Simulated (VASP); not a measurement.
Data:

```xyz
2
Lattice="0.0000 3.2523 3.2523 3.2523 0.0000 3.2523 3.2523 3.2523 0.0000" Properties=species:S:1:pos:R:3 pbc="T T T"
Ag     0.0000     3.2523     3.2523
I      1.6261     1.6261     1.6261
```

Method: MS2 meta-GGA, VASP's PBE PAW potentials (set 64) (plane waves; VASP). Run with 520 eV cut-off, 8×8×8 Γ-centred mesh, tetrahedra with Blöchl corrections, potentials Ag I.

Unless said otherwise, spin-orbit coupling is left out, though it shifts the bands of the heavy elements here.

Give the energies of bands 2 to 12 at the high-symmetry points, in eV from the valence-band maximum.

```csv
band,Γ,X,U,L,W
2,-4.21,-4.52,-4.30,-4.17,-4.16
3,-4.21,-3.70,-3.81,-4.03,-3.95
4,-4.21,-3.70,-3.71,-4.03,-3.70
5,-2.99,-2.91,-2.98,-2.96,-3.06
6,-2.99,-2.88,-2.96,-2.96,-2.77
7,0.00,-2.53,-2.72,-2.85,-2.68
8,0.00,-1.79,-1.98,-0.72,-2.15
9,0.00,-1.79,-1.42,-0.72,-1.61
10,1.60,3.70,4.08,2.98,4.95
11,5.91,4.00,5.12,6.36,5.26
12,5.91,8.63,7.78,6.36,6.61
```

The gap is direct, 1.60 eV, from the valence maximum at Γ to the conduction minimum at Γ.

The compound is AgI in the zinc blende structure, whereas wurtzite is the usual form. It was relaxed first.
